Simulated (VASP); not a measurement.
# CuAs (F-43m) in VASP: notebook

The runs below take CuAs through single point, relaxation of cell and atoms, with PBE+U.

All numbers are computed with VASP 6.6.1; they aren't measurements. Logs are shortened: lines on timing, memory, paths and dates and some standing lists are left out, and cuts for length are marked.

### 1 The cell of the first run

Symmetry: F-43m, No. 216, cubic system. Conventional cell: a = 5.493 Å, b = 5.493 Å, c = 5.493 Å, α = 90.00°, β = 90.00°, γ = 90.00°. Within 3.1 Å of Cu (site symmetry -43m) lie 4 As at 2.38 Å. Within 3.1 Å of As (site symmetry -43m) lie 4 Cu at 2.38 Å.

### 2 Single point, PBE+U, collinear spin, ferromagnetic start

The input, INCAR:

```
SYSTEM = CuAs
PREC = Accurate
ENCUT = 600
EDIFF = 1E-6
ISMEAR = -1
SIGMA = 0.1
LREAL = .FALSE.
LASPH = .TRUE.
NELM = 200
ALGO = Normal
ISIF = 2
LWAVE = .FALSE.
LCHARG = .TRUE.
ISPIN = 2
MAGMOM = 2 0
LORBIT = 11
LMAXMIX = 4
LDAU = .TRUE.
LDAUTYPE = 2
LDAUL = 2 -1
LDAUU = 6.46 0
LDAUJ = 0 0
LDAUPRINT = 1
GGA = PE
LELF = .TRUE.
LVHAR = .TRUE.
NBANDS = 19
GGA_COMPAT = .FALSE.
```

The input, KPOINTS:

```
Automatic mesh
0
G
  8 8 8
  0 0 0
```

The input, POSCAR:

```
CuAs
1.0
    0.0000000000      2.7462613641      2.7462613641
    2.7462613641      0.0000000000      2.7462613641
    2.7462613641      2.7462613641      0.0000000000
Cu As
1 1
Direct
    0.0000000000      0.0000000000      0.0000000000
    0.2500000000      0.2500000000      0.2500000000
```

Potentials or basis: VASP PAW PBE potentials, release 64 (Cu, As).

Launch:

```sh
$ cat potpaw_PBE.64/Cu/POTCAR potpaw_PBE.64/As/POTCAR > POTCAR
$ mpirun -np 1 vasp_std > vasp.out
```

OUTCAR:

```text
SYSTEM = CuAs
   PREC = Accurate
   ENCUT = 600
   EDIFF = 1E-6
   ISMEAR = -1
   LREAL = .FALSE.
   LASPH = .TRUE.
   NELM = 200
   ISIF = 2
   ISPIN = 2
   LORBIT = 11
   GGA = PE

 ion  position               nearest neighbor table
   1  0.000  0.000  0.000-   2 2.38   2 2.38   2 2.38   2 2.38
   2  0.250  0.250  0.250-   1 2.38   1 2.38   1 2.38   1 2.38

  LATTYP: Found a face centered cubic cell.
 ALAT       =     5.4925227282

  Lattice vectors:

 A1 = (   0.0000000000,   2.7462613641,   2.7462613641)
 A2 = (   2.7462613641,   0.0000000000,   2.7462613641)
 A3 = (   2.7462613641,   2.7462613641,   0.0000000000)

Analysis of symmetry for initial positions (statically):
=====================================================================
 Subroutine PRICEL returns:
 Original cell was already a primitive cell.

 Routine SETGRP: Setting up the symmetry group for a
 face centered cubic supercell.

 Subroutine GETGRP returns: Found 24 space group operations
 (whereof 24 operations were pure point group operations)
 out of a pool of 48 trial point group operations.

The static configuration has the point symmetry T_d .

Analysis of symmetry for dynamics (positions and initial velocities):
=====================================================================
 Subroutine PRICEL returns:
 Original cell was already a primitive cell.

 Routine SETGRP: Setting up the symmetry group for a
 face centered cubic supercell.

 Subroutine GETGRP returns: Found 24 space group operations
 (whereof 24 operations were pure point group operations)
 out of a pool of 48 trial point group operations.

The dynamic configuration has the point symmetry T_d .

Analysis of structural, dynamic, and magnetic symmetry:
=====================================================================
 Subroutine PRICEL returns:
 Original cell was already a primitive cell.
[... 167 lines left out ...]
  0.0000  0.0000  0.9504 -0.0000  0.0000
 -0.0000 -0.0000 -0.0000  0.9292 -0.0000
  0.0000  0.0000  0.0000 -0.0000  0.9504

 occupancies and eigenvectors

  o =  0.9292  v =  0.0000  0.0000  0.0000  0.0000  0.0000  0.0000  0.4808 -0.0000 -0.8768  0.0000      0.0000  0.0000  0.0000  0.0000  0.0000  0.0000  0.0000  0.0000  0.0000  0.0000
  o =  0.9292  v =  0.0000  0.0000  0.0000  0.0000  0.0000  1.0000  0.0000  0.0000  0.0000  0.0000      0.0000  0.0000  0.0000  0.0000  0.0000  0.0000  0.0000  0.0000  0.0000  0.0000
  o =  0.9292  v =  0.0000  0.0000  0.0000  0.0000  0.0000  0.0000 -0.8768 -0.0000 -0.4808 -0.0000      0.0000  0.0000  0.0000  0.0000  0.0000  0.0000  0.0000  0.0000  0.0000  0.0000
  o =  0.9294  v =  0.0000 -0.9689  0.0000  0.2473  0.0000  0.0000  0.0000  0.0000  0.0000  0.0000      0.0000  0.0000  0.0000  0.0000  0.0000  0.0000  0.0000  0.0000  0.0000  0.0000
  o =  0.9294  v =  0.0000 -0.2473  0.0000 -0.9689  0.0000  0.0000  0.0000  0.0000  0.0000  0.0000      0.0000  0.0000  0.0000  0.0000  0.0000  0.0000  0.0000  0.0000  0.0000  0.0000
  o =  0.9294  v =  1.0000  0.0000  0.0000  0.0000  0.0000  0.0000  0.0000  0.0000  0.0000  0.0000      0.0000  0.0000  0.0000  0.0000  0.0000  0.0000  0.0000  0.0000  0.0000  0.0000
  o =  0.9504  v =  0.0000  0.0000  0.0000  0.0000  0.0000  0.0000 -0.0000 -1.0000  0.0000 -0.0068      0.0000  0.0000  0.0000  0.0000  0.0000  0.0000  0.0000  0.0000  0.0000  0.0000
  o =  0.9504  v =  0.0000  0.0000  0.0000  0.0000  0.0000  0.0000  0.0000  0.0068 -0.0000 -1.0000      0.0000  0.0000  0.0000  0.0000  0.0000  0.0000  0.0000  0.0000  0.0000  0.0000
  o =  0.9505  v =  0.0000  0.0000  0.9604  0.0000 -0.2787  0.0000  0.0000  0.0000  0.0000  0.0000      0.0000  0.0000  0.0000  0.0000  0.0000  0.0000  0.0000  0.0000  0.0000  0.0000
  o =  0.9505  v =  0.0000 -0.0000 -0.2787 -0.0000 -0.9604  0.0000  0.0000  0.0000  0.0000  0.0000      0.0000  0.0000  0.0000  0.0000  0.0000  0.0000  0.0000  0.0000  0.0000  0.0000

 number of electron      16.0000003 magnetization       0.0013069

 Free energy of the ion-electron system (eV)
  ---------------------------------------------------
  ext. energy  EPLUGINS =         0.00000000
  ---------------------------------------------------
  free energy    TOTEN  =        -5.61646206 eV

  energy without entropy =       -5.56932416  energy(sigma->0) =       -5.59289311

 E-fermi :   3.2055     XC(G=0):  -9.7238

 val. band max:        3.0961133778   @ k =  -0.1250   0.1250   0.0000
 cond. band min:       3.2184093673   @ k =   0.5000   0.2500   0.0000
 fundamental gap:      0.1222959895
 Fermi energy:         3.2055325003

 spin component 1

 k-point     1 :       0.0000    0.0000    0.0000
  band No.  band energies     occupation
      1      -8.4449      1.00000
      2      -1.5267      1.00000
      3      -1.5267      1.00000
      4      -1.5267      1.00000
      5      -0.9549      1.00000
      6      -0.9549      1.00000
[... 1049 lines left out ...]
     18      22.2180      0.00000
     19      23.3107      0.00000

 [... further k-points ...]
[... 5 lines left out ...]
  --------------------------------------------------------------------------------------
  -------------------------------------------------------------------------------------
  Total       -0.3375176     -0.3375176     -0.3375176      0.0000000      0.0000000     -0.0000000
  in kB      -13.0542326    -13.0542326    -13.0542326      0.0000000      0.0000000     -0.0000000
  external PRESSURE =     -13.0542326 kB  Pullay stress =       0.0000000 kB

 VOLUME and BASIS-vectors are now :
 -----------------------------------------------------------------------------
  energy-cutoff  :      600.00
  volume of cell :       41.42
      direct lattice vectors                 reciprocal lattice vectors
     0.000000000  2.746261364  2.746261364    -0.182065701  0.182065701  0.182065701
     2.746261364  0.000000000  2.746261364     0.182065701 -0.182065701  0.182065701
     2.746261364  2.746261364  0.000000000     0.182065701  0.182065701 -0.182065701

 POSITION                                       TOTAL-FORCE (eV/Angst)
 -----------------------------------------------------------------------------------
      0.00000      0.00000      0.00000         0.000000     -0.000000      0.000000
      1.37313      1.37313      1.37313        -0.000000      0.000000     -0.000000
 -----------------------------------------------------------------------------------
    total drift:                                0.000000      0.000000      0.000000

  FREE ENERGIE OF THE ION-ELECTRON SYSTEM (eV)
  ---------------------------------------------------
  free  energy   TOTEN  =        -5.6164620598 eV

  energy  without entropy=       -5.5693241649  energy(sigma->0) =       -5.59289311

 total charge

# of ion       s       p       d       tot
------------------------------------------
    1        0.457   0.341   9.355  10.154
    2        1.263   1.394   0.039   2.696
--------------------------------------------------
tot          1.721   1.735   9.395  12.850

 magnetization (x)

# of ion       s       p       d       tot
------------------------------------------
    1        0.000   0.000   0.000   0.000
    2        0.000   0.000  -0.000   0.000
--------------------------------------------------
tot          0.000   0.000   0.000   0.000
```

stdout:

```text
POSCAR found type information on POSCAR CuAs
 POSCAR found :  2 types and       2 ions
 scaLAPACK will be used
 LDA part: xc-table for (Slater+PW92), standard interpolation
 POSCAR, INCAR and KPOINTS ok, starting setup
 FFT: planning ... GRIDC
 FFT: planning ... GRID_SOFT
 FFT: planning ... GRID
 WAVECAR not read
 entering main loop
```

Wall time 56 s (1 thread of AMD EPYC 7R43 (Zen 3), shared host); peak memory 0.19 GiB.

Results:

- Free energy: -5.6165 eV
- Pressure: -1.3 GPa
- Band gap on the k mesh: zero (filled and empty bands overlap)
- Net moment: 0.00 μB per cell
- Valence electrons inside the program's atomic spheres: Cu 10.15; As 2.70

Eigenvalues of the final occupation matrices:
| site | spin | trace | eigenvalues |
| --- | --- | --- | --- |
| site 1 d | 1 | 4.69 | 0.93 0.93 0.93 0.95 0.95 |
| site 1 d | 2 | 4.69 | 0.93 0.93 0.93 0.95 0.95 |

Caveat: the U is typed as a test and isn't derived for this compound.

### 3 Relaxation of cell and atoms, PBE+U, collinear spin, ferromagnetic start

This run uses another cell than the first one, of 19.96 Å³/atom, 0.964 times its volume.

The input, INCAR:

```
PREC     = Accurate       # precision mode
ENCUT    = 600            # plane-wave cutoff, eV
EDIFF    = 1E-7           # SCF threshold, eV
ISMEAR   = -1             # smearing method
SIGMA    = 0.1            # smearing width, eV
LREAL    = False          # projectors in reciprocal space
LASPH    = True           # aspherical terms in the spheres
NELM     = 200            # most SCF steps
ALGO     = Normal         # electronic algorithm
ISIF     = 3              # what is computed and relaxed
LWAVE    = False          # write WAVECAR
LCHARG   = False          # write CHGCAR
ISPIN    = 2              # spin polarisation
MAGMOM   = 2 0            # initial moments
LORBIT   = 11             # projections on sites
LMAXMIX  = 4              # l up to which the mixer works
LDAU     = True           # DFT+U
LDAUTYPE = 2            
LDAUL    = 2 -1           # shell
LDAUU    = 6.46 0         # U, eV
LDAUJ    = 0 0          
LDAUPRINT= 1            
GGA      = PE             # functional
IBRION   = 2              # ionic algorithm
NSW      = 80             # ionic steps
EDIFFG   = -0.01          # ionic threshold
GGA_COMPAT= False        
NELMIN   = 4
```

The input, KPOINTS:

```
Automatic mesh
0
Gamma
  8 8 8
```

The input, POSCAR:

```
CuAs
1.0
    0.0000000000      2.7126303600      2.7126303600
    2.7126303600      0.0000000000      2.7126303600
    2.7126303600      2.7126303600      0.0000000000
Cu As
1 1
Direct
    0.0000000000      0.0000000000      0.0000000000
    0.2500000000      0.2500000000      0.2500000000
```

Potentials or basis: VASP PAW PBE potentials, release 64 (Cu, As).

Launch:

```sh
$ cat potpaw_PBE.64/Cu/POTCAR potpaw_PBE.64/As/POTCAR > POTCAR
$ mpirun -np 1 vasp_std > vasp.out
```

Wall time 83 s (1 thread of AMD EPYC 7R43 (Zen 3), shared host); peak memory 0.19 GiB.

It converged, with:

```yaml
Free_energy: -5.6209 eV
Relaxed_volume: 20.21 Å³/atom
Relaxed_cell: a = 3.852 Å, b = 3.852 Å, c = 3.852 Å, α = 60.00°, β = 60.00°, γ = 60.00°
Space_group_after_relaxing_to_0.05_Å: F-43m (No. 216)
Energy_gained_by_relaxing: 0.7 meV/atom
Ionic_steps: 3
Pressure_after_relaxing: 0.0 GPa
Band_gap_on_the_k_mesh: zero (filled and empty bands overlap)
Net_moment: 0.00 μB per cell
Valence_electrons_inside_the_program's_atomic_spheres: Cu 10.18; As 2.71
```

Step by step:
```
step  energy change (eV)  largest force (eV/Å)  pressure (GPa)  volume (Å³)
   1              0.0000                0.0000            0.85        39.92
   2             -0.0013                0.0000           -0.17        40.54
   3             -0.0013                0.0000            0.01        40.43
```

Final structure:
```
CELL_PARAMETERS angstrom
0.00000 2.72407 2.72407
2.72407 0.00000 2.72407
2.72407 2.72407 0.00000
ATOMIC_POSITIONS crystal
Cu 0.00000 0.00000 0.00000
As 0.25000 0.25000 0.25000
```

Levels at points of the mesh, in eV from the Fermi level:
Spin up:
```tsv
k point	band 5	band 6	band 7	band 8	band 9	band 10	band 11	band 12
(0.00, 0.00, 0.00)	-4.25	-4.25	2.32	2.32	2.32	4.40	7.22	7.22
(0.50, 0.00, 0.00)	-4.18	-4.18	-3.81	1.07	1.07	4.83	7.60	7.60
(0.50, 0.50, 0.00)	-4.15	-3.88	-3.10	-0.85	-0.85	3.95	4.83	13.97
```
Spin down:
| k point | band 6 | band 7 | band 8 | band 9 | band 10 | band 11 |
| --- | --- | --- | --- | --- | --- | --- |
| (0.00, 0.00, 0.00) | -4.25 | 2.32 | 2.32 | 2.32 | 4.40 | 7.22 |
| (0.50, 0.00, 0.00) | -4.18 | -3.81 | 1.07 | 1.07 | 4.83 | 7.60 |
| (0.50, 0.50, 0.00) | -3.88 | -3.10 | -0.85 | -0.85 | 3.95 | 4.83 |

Eigenvalues of the final occupation matrices:
```tsv
site	spin	trace	eigenvalues
site 1 d	1	4.69	0.93 0.93 0.93 0.95 0.95
site 1 d	2	4.69	0.93 0.93 0.93 0.95 0.95
```

Caveat: the U is typed as a test and isn't derived for this compound. The state reached can hang on the start; a lower one may exist.
